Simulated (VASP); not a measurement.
# ReB2 (Fm-3m) in VASP: notebook

The runs below take ReB2 through single point, relaxation of cell and atoms, with PBE.

Program: VASP 6.6.1. These are calculated values, not measurements. Logs are shortened: lines on timing, memory, paths and dates and some standing lists are left out, and cuts for length are marked.

### Step 1. The structure

Symmetry: Fm-3m, No. 225, cubic system. The conventional cell has a = 5.075 Å, b = 5.075 Å, c = 5.075 Å, α = 90.00°, β = 90.00°, γ = 90.00°. Around Re (site symmetry m-3m) lie 8 B at 2.20 Å. Around B (site symmetry -43m) lie 4 Re at 2.20 Å.

The cell was built by a generator and needn't be a form met in nature.

### Step 2. Single point, PBE (random cell by space group and Wyckoff sites (Fm-3m, No. 225))

Input file INCAR:

```
SYSTEM = ReB2
PREC = Accurate
ENCUT = 520
EDIFF = 1E-7
ISMEAR = 0
SIGMA = 0.1
LREAL = .False.
LASPH = .True.
NELM = 100
ALGO = Fast
ISIF = 2
LWAVE = .False.
LCHARG = .False.
GGA = PE
NBANDS = 14
```

Input file KPOINTS:

```
regular mesh
0
Gamma
  16 16 16
  0 0 0
```

Input file POSCAR:

```
ReB2
1.0
    0.0000000000      2.5375797231      2.5375797231
    2.5375797231      0.0000000000      2.5375797231
    2.5375797231      2.5375797231      0.0000000000
Re B
1 2
Direct
    0.5000000000      0.5000000000      0.5000000000
    0.2500000000      0.2500000000      0.2500000000
    0.7500000000      0.7500000000      0.7500000000
```

Potentials or basis: VASP PAW PBE potentials, release 64 (Re, B).

Command:

```bash
$ cat potpaw_PBE.64/Re/POTCAR potpaw_PBE.64/B/POTCAR > POTCAR
$ mpirun -np 1 vasp_std > vasp.out
```

OUTCAR:

```text
SYSTEM = ReB2
   PREC = Accurate
   ENCUT = 520
   EDIFF = 1E-7
   ISMEAR = 0
   LREAL = .False.
   LASPH = .True.
   NELM = 100
   ISIF = 2
   GGA = PE

 ion  position               nearest neighbor table
   1  0.500  0.500  0.500-   2 2.20   2 2.20   2 2.20   3 2.20   3 2.20   3 2.20   3 2.20   2 2.20

   2  0.250  0.250  0.250-   1 2.20   1 2.20   1 2.20   1 2.20
   3  0.750  0.750  0.750-   1 2.20   1 2.20   1 2.20   1 2.20

  LATTYP: Found a face centered cubic cell.
 ALAT       =     5.0751594462

  Lattice vectors:

 A1 = (   0.0000000000,   2.5375797231,   2.5375797231)
 A2 = (   2.5375797231,   0.0000000000,   2.5375797231)
 A3 = (   2.5375797231,   2.5375797231,   0.0000000000)

Analysis of symmetry for initial positions (statically):
=====================================================================
 Subroutine PRICEL returns:
 Original cell was already a primitive cell.

 Routine SETGRP: Setting up the symmetry group for a
 face centered cubic supercell.

 Subroutine GETGRP returns: Found 48 space group operations
 (whereof 48 operations were pure point group operations)
 out of a pool of 48 trial point group operations.

The static configuration has the point symmetry O_h .

Analysis of symmetry for dynamics (positions and initial velocities):
=====================================================================
 Subroutine PRICEL returns:
 Original cell was already a primitive cell.

 Routine SETGRP: Setting up the symmetry group for a
 face centered cubic supercell.

 Subroutine GETGRP returns: Found 48 space group operations
 (whereof 48 operations were pure point group operations)
 out of a pool of 48 trial point group operations.

The dynamic configuration has the point symmetry O_h .

 Subroutine INISYM returns: Found 48 space group operations
 (whereof 48 operations are pure point group operations),
 and found     1 'primitive' translations

----------------------------------------------------------------------------------------

                                     Primitive cell

  volume of cell :      32.6805

  direct lattice vectors                    reciprocal lattice vectors
     0.000000000  2.537579723  2.537579723    -0.197038144  0.197038144  0.197038144
     2.537579723  0.000000000  2.537579723     0.197038144 -0.197038144  0.197038144
     2.537579723  2.537579723  0.000000000     0.197038144  0.197038144 -0.197038144

  length of vectors
     3.588679660  3.588679660  3.588679660     0.341280077  0.341280077  0.341280077

  position of ions in fractional coordinates (direct lattice)
[... 90 lines left out ...]
   TEBEG  =    0.0;   TEEND  =   0.0 temperature during run
   PSTRESS=    0.0 pullay stress
   NELECT =      13.0000    total number of electrons
   NUPDOWN=      -1.0000    fix difference up-down
   EMIN   =  10.00;   EMAX   =-10.00  energy-range for DOS
   EFERMI =   0.00;   METHOD = LEGACY
   ISMEAR =     0;   SIGMA  =   0.10  broadening in eV -4-tet -1-fermi 0-gaus
   EFERMI_NEDOS =   21; number of points for ismear=-14 and -15
   IALGO  =     68    algorithm
   IMIX   =      4    mixing-type and parameters
     AMIX     =   0.40;   BMIX     =  1.00
     AMIX_MAG =   1.60;   BMIX_MAG =  1.00
  volume/ion in A,a.u.               =      10.89        73.51
  Fermi-wavevector in a.u.,A,eV,Ry     =   1.203999  2.275229 19.723202  1.449614
  Thomas-Fermi vector in A             =   2.339737
   LORBIT       =      0    0 simple, 1 ext, 2 COOP (PROOUT), +10 PAW based schemes
   GGA     = PE    functional components
   LHFCALC =     F    Hartree Fock is set to
   AEXX    =    0.0000 exact exchange contribution
   IVDW    =     0    specifies the selected vdW correction
   LEPSILON=     F    determine dielectric tensor
   LRPA    =     F    only Hartree local field effects (RPA)
 non-spin polarized calculation
 RMM-DIIS sequential band-by-band and
 Gauss-broadening in eV      SIGMA  =   0.10
  energy-cutoff  :      520.00
  volume of cell :       32.68
 maximum number of plane-waves:       903
   NGX = 13   NGY = 13   NGZ = 13

 number of electron      13.0000000 magnetization

 Free energy of the ion-electron system (eV)
  ---------------------------------------------------
  ext. energy  EPLUGINS =         0.00000000
  ---------------------------------------------------
  free energy    TOTEN  =       -23.14417585 eV

  energy without entropy =      -23.13552167  energy(sigma->0) =      -23.13984876

 E-fermi :   6.0973     XC(G=0): -12.1050

 val. band max:        6.0855299583   @ k =   0.5000   0.1875   0.0625
 cond. band min:       6.1028832486   @ k =   0.4375   0.1875   0.0000
 fundamental gap:      0.0173532903
 Fermi energy:         6.0972975316

 k-point     1 :       0.0000    0.0000    0.0000
  band No.  band energies     occupation
      1      -6.2104      2.00000
      2       0.5595      2.00000
      3       0.5595      2.00000
      4       0.5595      2.00000
      5       5.2959      2.00000
      6       5.2959      2.00000
      7       6.4423      0.00000
      8      10.6352      0.00000
      9      10.6352      0.00000
     10      10.6352      0.00000
     11      15.9261      0.00000
     12      15.9277      0.00000
     13      16.1465      0.00000
     14      16.2584      0.00000
[... 377 lines left out ...]
      1      -6.0165      2.00000
      2       0.3308      2.00000
      3       0.6591      2.00000
      4       0.6873      2.00000
      5       4.9888      2.00000
      6       5.2474      2.00000
      7       6.8552      0.00000
      8      10.4374      0.00000
      9      10.6647      0.00000
     10      10.8433      0.00000
     11      13.7980      0.00000
     12      14.1689      0.00000
     13      15.8181      0.00000
     14      16.4477      0.00000

 [... further k-points ...]
[... 5 lines left out ...]
  --------------------------------------------------------------------------------------
  -------------------------------------------------------------------------------------
  Total        0.2812989      0.2812989      0.2812989     -0.0000000      0.0000000     -0.0000000
  in kB       13.7908024     13.7908024     13.7908024     -0.0000000      0.0000000     -0.0000000
  external PRESSURE =      13.7908024 kB  Pullay stress =       0.0000000 kB

 VOLUME and BASIS-vectors are now :
 -----------------------------------------------------------------------------
  energy-cutoff  :      520.00
  volume of cell :       32.68
      direct lattice vectors                 reciprocal lattice vectors
     0.000000000  2.537579723  2.537579723    -0.197038144  0.197038144  0.197038144
     2.537579723  0.000000000  2.537579723     0.197038144 -0.197038144  0.197038144
     2.537579723  2.537579723  0.000000000     0.197038144  0.197038144 -0.197038144

 POSITION                                       TOTAL-FORCE (eV/Angst)
 -----------------------------------------------------------------------------------
      2.53758      2.53758      2.53758        -0.000000     -0.000000     -0.000000
      1.26879      1.26879      1.26879         0.000000      0.000000      0.000000
      3.80637      3.80637      3.80637        -0.000000     -0.000000     -0.000000
 -----------------------------------------------------------------------------------
    total drift:                                0.000000      0.000000      0.000000

  FREE ENERGIE OF THE ION-ELECTRON SYSTEM (eV)
  ---------------------------------------------------
  free  energy   TOTEN  =       -23.1441758499 eV

  energy  without entropy=      -23.1355216696  energy(sigma->0) =      -23.13984876
```

OSZICAR:

```text
N       E                     dE             d eps       ncg     rms          rms(c)
DAV:   1     0.211224761002E+02    0.21122E+02   -0.58315E+03  6486   0.948E+02
DAV:   2    -0.238444412359E+02   -0.44967E+02   -0.41048E+02  6872   0.228E+02
DAV:   3    -0.249376696270E+02   -0.10932E+01   -0.10758E+01  5756   0.341E+01
DAV:   4    -0.249417285889E+02   -0.40590E-02   -0.40451E-02  5792   0.135E+00
DAV:   5    -0.249417865374E+02   -0.57949E-04   -0.57941E-04  5682   0.159E-01    0.410E+01
RMM:   6    -0.232418323567E+02    0.17000E+01   -0.21647E+00  4915   0.275E+01    0.693E+00
RMM:   7    -0.231613747483E+02    0.80458E-01   -0.84043E-01  5782   0.101E+01    0.925E+00
RMM:   8    -0.231917152269E+02   -0.30340E-01   -0.17239E-01  4856   0.803E+00    0.110E+00
RMM:   9    -0.231411736098E+02    0.50542E-01   -0.35947E-02  4568   0.568E+00    0.271E-01
RMM:  10    -0.231442113269E+02   -0.30377E-02   -0.34103E-02  6194   0.102E+00    0.106E-01
RMM:  11    -0.231441424747E+02    0.68852E-04   -0.19302E-03  6340   0.345E-01    0.600E-02
RMM:  12    -0.231441709439E+02   -0.28469E-04   -0.28993E-04  6313   0.127E-01    0.104E-02
RMM:  13    -0.231441750249E+02   -0.40809E-05   -0.39560E-05  6409   0.329E-02    0.225E-03
RMM:  14    -0.231441757096E+02   -0.68475E-06   -0.48490E-06  5667   0.134E-02    0.240E-03
RMM:  15    -0.231441758215E+02   -0.11193E-06   -0.78295E-07  4659   0.997E-03    0.251E-03
RMM:  16    -0.231441758499E+02   -0.28373E-07   -0.86053E-08  3609   0.136E-02
   1 F= -.23144176E+02 E0= -.23139849E+02  d E =-.865418E-02
```

stdout:

```text
POSCAR found type information on POSCAR ReB
 POSCAR found :  2 types and       3 ions
 scaLAPACK will be used
 LDA part: xc-table for (Slater+PW92), standard interpolation
 POSCAR, INCAR and KPOINTS ok, starting setup
 FFT: planning ... GRIDC
 FFT: planning ... GRID_SOFT
 FFT: planning ... GRID
 WAVECAR not read
 entering main loop
```

It took 50 s on 1 thread of Intel Xeon 6975P-C (Granite Rapids), shared host; peak memory 0.21 GiB.

Results:

```yaml
Free_energy: -23.1442 eV
Pressure: 1.4 GPa
Band_gap_on_the_k_mesh: none (metal or under the smearing width)
```

Levels at points of the mesh, in eV from the Fermi level:
| k point | band 3 | band 4 | band 5 | band 6 | band 7 | band 8 | band 9 | band 10 |
| --- | --- | --- | --- | --- | --- | --- | --- | --- |
| (0.00, 0.00, 0.00) | -5.54 | -5.54 | -0.80 | -0.80 | 0.35 | 4.54 | 4.54 | 4.54 |
| (0.50, 0.00, 0.00) | -4.59 | -4.59 | -1.24 | -0.10 | -0.10 | 1.05 | 1.05 | 2.57 |
| (0.50, 0.50, 0.00) | -6.93 | -2.24 | -2.24 | -1.30 | -1.30 | 0.20 | 0.44 | 6.92 |

The run has no spin-orbit coupling, so splittings on Re are missing.

(Continued in part 2 of 2.)
